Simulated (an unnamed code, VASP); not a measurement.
# GaP (GaP(110)): VASP beside the unnamed code, part 2 of 2

Wanted: the spread between two codes on one cell, functional and k mesh. The cell is taken from a series of runs on this material, whose earlier steps may have relaxed, scaled, displaced or heated it; both programs get it as it stands.

VASP 6.6.1 and the unnamed code.

So far: Starting point; VASP: single point, PBE.

### 3. The unnamed code: single point, PBE

Level of this step: the unnamed code beside VASP: Kohn-Sham DFT, plane waves, PBE (unnamed code).

The unnamed code runs on its default PAW (the set named soft_2) files.

The same cell, functional, mesh and smearing now go to the unnamed code, which takes its cutoff from its data sets.

The input, input.yaml:

```yaml
crystal:
  lattice:
    - [4.0695860214, 0.0, 0.0]
    - [0.0, 5.7552637447, 0.0]
    - [0.0, 0.0, 31.3868102032]
  atoms:
    - { symbol: Ga, position: [0.0, 0.0611901089, 0.2699608967] }
    - { symbol: Ga, position: [0.5, 0.4911691152, 0.3138717949] }
    - { symbol: Ga, position: [0.0, 0.9945870968, 0.3778527131] }
    - { symbol: Ga, position: [0.5, 0.4932598081, 0.438336857] }
    - { symbol: Ga, position: [0.0, 0.9945689728, 0.5] }
    - { symbol: Ga, position: [0.5, 0.4932598081, 0.561663143] }
    - { symbol: Ga, position: [0.0, 0.9945870968, 0.6221472869] }
    - { symbol: Ga, position: [0.5, 0.4911691152, 0.6861282051] }
    - { symbol: Ga, position: [0.0, 0.0611901089, 0.7300391033] }
    - { symbol: P, position: [0.0, 0.7329315669, 0.3160939173] }
    - { symbol: P, position: [0.5, 0.2564219921, 0.2502696042] }
    - { symbol: P, position: [0.0, 0.7380508249, 0.4387449689] }
    - { symbol: P, position: [0.5, 0.240439369, 0.3768340103] }
    - { symbol: P, position: [0.0, 0.7380508249, 0.5612550311] }
    - { symbol: P, position: [0.5, 0.2393312636, 0.5] }
    - { symbol: P, position: [0.0, 0.7329315669, 0.6839060827] }
    - { symbol: P, position: [0.5, 0.240439369, 0.6231659897] }
    - { symbol: P, position: [0.5, 0.2564219921, 0.7497303958] }
hamiltonian:
  xc: pbe
  pseudopotentials: { kind: paw }
kpoints:
  mp_grid: { grid: [6, 4, 1] }
  band_path:
    path:
      - [0.0, 0.0, 0.0]
      - [0.07692, 0.0, 0.0]
      - [0.15385, 0.0, 0.0]
      - [0.26923, 0.0, 0.0]
      - [0.34615, 0.0, 0.0]
      - [0.42308, 0.0, 0.0]
      - [0.5, 0.0, 0.0]
      - [0.5, 0.07692, 0.0]
      - [0.5, 0.19231, 0.0]
      - [0.5, 0.26923, 0.0]
      - [0.5, 0.34615, 0.0]
      - [0.5, 0.46154, 0.0]
      - [0.5, 0.5, 0.0]
      - [0.42308, 0.5, 0.0]
      - [0.30769, 0.5, 0.0]
      - [0.23077, 0.5, 0.0]
      - [0.11538, 0.5, 0.0]
      - [0.03846, 0.5, 0.0]
      - [0.0, 0.5, 0.0]
      - [0.0, 0.38462, 0.0]
      - [0.0, 0.30769, 0.0]
      - [0.0, 0.23077, 0.0]
      - [0.0, 0.11538, 0.0]
      - [0.0, 0.07692, 0.0]
      - [0.0, 0.03846, 0.0]
      - [0.03846, 0.03846, 0.0]
      - [0.11538, 0.11538, 0.0]
      - [0.19231, 0.19231, 0.0]
      - [0.30769, 0.30769, 0.0]
      - [0.38462, 0.38462, 0.0]
      - [0.5, 0.5, 0.0]
    npoints: 1
scf:
  occupations: { method: gaussian, width: 0.03 }
  n_extra_bands: 15
efield:
  axis: 3
  dipole_correction: true
  ramp_width: 0.04
output:
  forces: true
  eigenvalues: true
```

The run is started by

```sh
dft run input.yaml --threads 8 --pin off --max-ram 18432MiB --backend cpu --events-out ev --progress --plain --runs-dir out
```

Numbers of over 12 decimals in the logs are rounded to 6 here.

Log:

```text
scf.n_extra_bands = 15 over 81 filled bands (N_el = 162.0): the run solves 96 bands
Engine: dft, aarch64-unknown-linux-gnu
Pseudopotentials: kind: paw
Pseudopotential: Ga, paw, valence charge 13, recommended cutoff 420 eV (normal), Ga.paw
Pseudopotential: P, paw, valence charge 5, recommended cutoff 420 eV (normal), P.paw
Functional definition: PBE
  parameter kappa = 0.804
  parameter beta = 0.066725
  exchange = pbe_x(kappa = kappa, mu = beta*pi^2/3)
  correlation = pbe_c(beta = beta)
Crystal: 18 atoms, lattice volume = 735.127 Å³
Basis set: ecut = 420 eV, 14403 PW (Γ), exchange–correlation on 60×80×432 points (8 copies of the dense FFT grid, shifted against one another)
Bands: 96, of which v1, the nominal top of the filled ones, is band 81 counted from 1 (80 counted from 0)
Symmetry: 2 space group operations
k-points: 12 of 24 (time reversal used)
Non-local potential: Ga, projectors of the file, l = 0: 2, l = 1: 2, l = 2: 3, l = 3: 1
Non-local potential: P, projectors of the file, l = 0: 2, l = 1: 2, l = 2: 2
PAW form: soft (Blöchl's): semilocal exchange-correlation on the pseudo side does not see the compensation charge
PAW one-centre angular grid: Ga, 590 points (default); XC on 64 Gauss nodes
PAW one-centre angular grid: P, 110 points (default); XC on 64 Gauss nodes
Initial density: superposition of atomic densities (neutral atoms: chi_scale 0, normalization atom), corrected by the library's trained network
Initial wavefunctions: pseudopotential atomic-orbital guess
Functional: x = pbe(κ = 0.804, μ = 0.219515), c = pbe(β = 0.066725)
SCF iter   1: F=—  HF=-40853.218087 eV  |F-HF|=—  |Δ(HF+E_count)|=         —  Δρ=1.67e-3  dr2=1.25e-1  ethr=1.77e-3  p=0.000 e·Å  D=2.65e-14 V/Å  ΔV_dip=-0.00 eV  dr2_dipole=1.66e-8  V_vac-E_F(+/−)=4.81/4.81 eV  ⟨swp⟩=9.0  Hψ=5366  notcnv=0  defer=10
efield: sawtooth ramp at fractional position 0.9800 (placed from the atoms, in the widest stretch of the axis that holds none; the zero of the levels goes with the place), width 0.0400; the density the first Hamiltonian is built on has a dipole p = 0.000 e·Å; the dipole correction subtracts the counter field D = 2.65e-14 V/Å, which shifts the + side's vacuum level by -0.00 eV against the − side's; the planar-averaged density in the ramp window peaks in size at 4.7e-6 e/Å³
preconditioner: auto → Resta (q_TF=auto, 2.120 Å⁻¹)  ε∞=2.8  [insulator: Δε(μ)=1.193 eV  Ē_g=13.076 eV  σ=0.030 eV  W_gap=1.00  n_scr=124 (ndim 8)  ℏωp=17.4 eV  f_vac=0.431  D(μ)=0.00/eV (n_scr^D=0)  ε∞_Penn≈2.8  vacuum switching on, ρ_ref=1.2e-2 e/Å³]
SCF iter   2: F=—  HF=-40853.206619 eV  |F-HF|=—  |Δ(HF+E_count)|=   1.15e-2  Δρ=1.22e-3  dr2=8.66e-2  ethr=7.72e-5  p=-0.000 e·Å  D=-1.06e-5 V/Å  ΔV_dip=0.00 eV  dr2_dipole=8.34e-8  V_vac-E_F(+/−)=5.05/5.05 eV  ⟨swp⟩=4.6  Hψ=2663  notcnv=0  defer=86
SCF iter   3: F=—  HF=-40853.197323 eV  |F-HF|=—  |Δ(HF+E_count)|=   9.30e-3  Δρ=6.25e-4  dr2=3.33e-3  ethr=5.34e-5  p=0.000 e·Å  D=5.14e-6 V/Å  ΔV_dip=-0.00 eV  dr2_dipole=1.77e-9  V_vac-E_F(+/−)=4.92/4.92 eV  ⟨swp⟩=2.9  Hψ=1358  notcnv=0  defer=86
SCF iter   4: F=—  HF=-40853.198868 eV  |F-HF|=—  |Δ(HF+E_count)|=   1.54e-3  Δρ=3.49e-4  dr2=1.58e-3  ethr=2.05e-6  p=-0.000 e·Å  D=-2.12e-5 V/Å  ΔV_dip=0.00 eV  dr2_dipole=8.90e-8  V_vac-E_F(+/−)=4.89/4.89 eV  ⟨swp⟩=2.0  Hψ=2056  notcnv=0  defer=86
SCF iter   5: F=—  HF=-40853.198403 eV  |F-HF|=—  |Δ(HF+E_count)|=   4.65e-4  Δρ=1.27e-4  dr2=1.98e-4  ethr=9.74e-7  p=0.000 e·Å  D=9.96e-6 V/Å  ΔV_dip=-0.00 eV  dr2_dipole=2.77e-8  V_vac-E_F(+/−)=4.88/4.88 eV  ⟨swp⟩=2.0  Hψ=1964  notcnv=0  defer=86
SCF iter   6: F=—  HF=-40853.198425 eV  |F-HF|=—  |Δ(HF+E_count)|=   2.20e-5  Δρ=3.31e-5  dr2=2.19e-5  ethr=1.23e-7  p=-0.000 e·Å  D=-4.11e-5 V/Å  ΔV_dip=0.00 eV  dr2_dipole=4.33e-7  V_vac-E_F(+/−)=4.89/4.89 eV  ⟨swp⟩=2.0  Hψ=2038  notcnv=0  defer=86
SCF iter   7: F=—  HF=-40853.198573 eV  |F-HF|=—  |Δ(HF+E_count)|=   1.48e-4  Δρ=1.55e-5  dr2=5.71e-6  ethr=1.35e-8  p=0.000 e·Å  D=8.99e-5 V/Å  ΔV_dip=-0.00 eV  dr2_dipole=2.07e-6  V_vac-E_F(+/−)=4.89/4.89 eV  ⟨swp⟩=2.5  Hψ=2132  notcnv=0  defer=86
SCF iter   8: F=—  HF=-40853.198573 eV  |F-HF|=—  |Δ(HF+E_count)|=   6.26e-9  Δρ=6.33e-6  dr2=1.70e-6  ethr=3.53e-9  p=-0.000 e·Å  D=-7.59e-5 V/Å  ΔV_dip=0.00 eV  dr2_dipole=1.52e-6  V_vac-E_F(+/−)=4.89/4.89 eV  ⟨swp⟩=2.0  Hψ=2038  notcnv=0  defer=86
SCF iter   9: F=—  HF=-40853.198573 eV  |F-HF|=—  |Δ(HF+E_count)|=   1.41e-8  Δρ=4.25e-6  dr2=1.75e-7  ethr=1.05e-9  p=0.000 e·Å  D=1.27e-5 V/Å  ΔV_dip=-0.00 eV  dr2_dipole=5.31e-8  V_vac-E_F(+/−)=4.89/4.89 eV  ⟨swp⟩=2.2  Hψ=1290  notcnv=0  defer=86
SCF iter  10: F=-40853.198573 eV  HF=-40853.198573 eV  |F-HF|=1.90e-8  |Δ(HF+E_count)|=   5.32e-8  Δρ=1.75e-6  dr2=2.27e-8  ethr=6.17e-11  p=0.000 e·Å  D=1.31e-6 V/Å  ΔV_dip=-0.00 eV  dr2_dipole=3.67e-10  V_vac-E_F(+/−)=4.89/4.89 eV  ⟨swp⟩=13.6  Hψ=6044  notcnv=0
SCF 1 converged in 10 iterations: F = -40853.198573 eV  dr2 = 2.27e-8
  greatest PAW one-centre occupation: 0.995 electrons in one spin orbital (limit 2), on the Ga atom at site 8 (counted from 0), in its partial waves of l = 2
NSCF: frozen V_eff on 31 k-points
efield: sawtooth ramp at fractional position 0.9800 (kept from the solve that this one continues, or follows in the run), width 0.0400; the density the first Hamiltonian is built on has a dipole p = 0.000 e·Å; the dipole correction subtracts the counter field D = 1.31e-6 V/Å, which shifts the + side's vacuum level by -0.00 eV against the − side's; the planar-averaged density in the ramp window peaks in size at 7.3e-7 e/Å³
SCF converged after 10 iterations
Free energy (F): -40853.198573 eV
Harris-Foulkes:  -40853.198573 eV  (|F-HF|=1.90e-8)
Internal energy: -40853.198573 eV  (E = F + TS)
E sigma→0 (E₀):  -40853.198573 eV
Fermi energy:    1.304372 eV
Dipole field:    D = -0.000012 V/Å  (p = -0.000049 e·Å, saw-weighted, corrected)
Work function:   Φ+ = 4.8870 eV   Φ− = 4.8866 eV
Levels:          The Fermi level and band energies are counted from a zero that moves with the ramp; work functions are not
--- Per-component energies (eV) ---
  E_band       = -1504.896229
  E_kinetic    = 1645.120516
  E_local      = -132672.458953  (includes V_loc(G=0)·N_el)
  E_nonlocal   = 4127.221161
  E_hartree    = 65109.857317
  E_xc         = -1160.707695
  E_vxc        = -1049.139933  (∫ρ·V_xc dr)
  E_paw        = -23026.946972  (= ΣΔE_a)
  E_vpaw       = -3775.343440  (= ΣTr[D̂ρ^β])
  E_aug_tail   = -0.001026  (compensation charges beyond the density's cutoff)
  E_efield     = 0.000000  (sawtooth field / dipole correction)
  E_vefield    = 0.000000  (∫n·V_field dr)
  E_ewald      = 45124.717078
  E_smearing   = -0.000000  (= −TS)
  E_closure    = 0.000000  (closes the sum)
  Σ components = -40853.198573   (vs F -40853.198573, Δ=0.00e0)
--- Forces (eV/Å), atoms counted from 1 ---
  atom   1  Ga     0.00000000    -0.00530812    -0.00007743
  atom   2  Ga     0.00000000     0.00113415     0.01484904
  atom   3  Ga     0.00000000    -0.02374852     0.00836466
  atom   4  Ga     0.00000000    -0.02882218     0.00833268
  atom   5  Ga     0.00000000    -0.00169559    -0.00000356
  atom   6  Ga     0.00000000    -0.02882114    -0.00834061
  atom   7  Ga     0.00000000    -0.02374701    -0.00837397
  atom   8  Ga     0.00000000     0.00113350    -0.01485766
  atom   9  Ga     0.00000000    -0.00531460     0.00007514
  atom  10  P      0.00000000     0.05028435    -0.01129539
  atom  11  P      0.00000000    -0.04360376     0.11640755
  atom  12  P      0.00000000     0.01985778     0.01482185
  atom  13  P      0.00000000     0.02241612     0.01760114
  atom  14  P      0.00000000     0.01985758    -0.01481495
  atom  15  P      0.00000000     0.01730064     0.00000336
  atom  16  P      0.00000000     0.05028590     0.01130636
  atom  17  P      0.00000000     0.02241613    -0.01759112
  atom  18  P      0.00000000    -0.04360553    -0.11640386
  max |Σ_I F_I| component: 1.97e-5 eV/Å
--- Band table (eV; the first three rows and the last of 12) ---
  k-point 0: bands = [... 77 lower, 0.5537, 0.5799, 0.6336, 0.7144, 1.8944, 2.3190, 2.3251, 2.5532, ... 11 higher]
  k-point 1: bands = [... 77 lower, 0.0968, 0.1149, 0.4042, 0.5082, 2.2966, 2.4084, 2.4652, 2.4849, ... 11 higher]
  k-point 2: bands = [... 77 lower, -0.2380, -0.2194, 0.1269, 0.1292, 2.0101, 2.0540, 2.2750, 2.5010, ... 11 higher]
  k-point 11: bands = [... 77 lower, -0.3248, -0.2197, 0.1905, 0.4367, 2.2193, 2.7013, 2.7900, 3.4756, ... 11 higher]
```

Wall time 68 s (8 threads of Arm Neoverse N1, shared host); peak memory 3.8 GiB.

### 4. Side by side

Known differences besides the potentials themselves: the cutoff is 420 eV in the unnamed code and 650 eV in VASP; VASP leaves aspherical gradient terms in its spheres out (LASPH is not set), the unnamed code keeps them. Total energies have different zeros and are not compared.

Compared:

| quantity | unnamed code | VASP | difference |
| --- | --- | --- | --- |
| gap on the k mesh (eV) | 1.180 | 1.171 | +0.009 |

Forces on 7 of the 18 atoms, those with the largest forces and the largest differences (eV/Å; atoms numbered as in POSCAR):

| atom | unnamed code x, y, z | VASP x, y, z |
| --- | --- | --- |
| Ga4 | 0.000, -0.029, 0.008 | 0.000, -0.027, 0.008 |
| Ga6 | 0.000, -0.029, -0.008 | 0.000, -0.027, -0.008 |
| P10 | 0.000, 0.050, -0.011 | 0.000, 0.042, -0.011 |
| P11 | 0.000, -0.044, 0.116 | 0.000, -0.038, 0.098 |
| P13 | 0.000, 0.022, 0.018 | 0.000, 0.020, 0.017 |
| P16 | 0.000, 0.050, 0.011 | 0.000, 0.042, 0.011 |
| P18 | 0.000, -0.044, -0.116 | 0.000, -0.038, -0.098 |

The forces differ by 4.3 meV/Å r.m.s., which is 17.6 % of the r.m.s. force of 0.02 eV/Å (both taken over all components). A gap on the mesh is an upper bound, since the band edges may lie between its points.

### 5. What the set-up changes

Further runs change the set-up of one program: the unnamed code's method, potentials or start, or VASP's data sets, cutoff or form of LDA. The table gives the unnamed code less VASP for each quantity, since a change that brings one quantity closer may part another.

| run | r.m.s. force difference (meV/Å) | gap on the k mesh (eV) |
| --- | --- | --- |
| as above | 4.3 | 0.0092 |
| VASP with the data sets Ga_h and P_h | 1.4 | -0.0010 |

### 6. Results

```yaml
difference_in_gap_on_the_k_mesh_single_point_pbe: 0.0092 eV
```

What this shows: The difference in gap on the k mesh is 0.0092 eV (single point, PBE), within the 0.08 eV picked in this series as the mark of a large difference. Single point, PBE, VASP with the data sets Ga_h and P_h: r.m.s. force difference goes from 4.3 to 1.4 meV/Å; the difference in gap on the k mesh goes from 0.0092 to -0.0010 eV. Such differences can come from data sets, numerical settings and the points named under the comparisons, not from the functional's error against experiment.

[Lines on the potential files, build, host, timing and source positions are cut from VASP's logs without a mark.]

[Logs are printed without paths, hosts, clocks, repeated set-up lines and the standing remarks that a program may print on its own settings, such as how far it seeks lower states.]

[Hosts, paths, dates, database ids (printed as entryN), source tags and the programs' standing remarks are cut or masked in the printed files.]
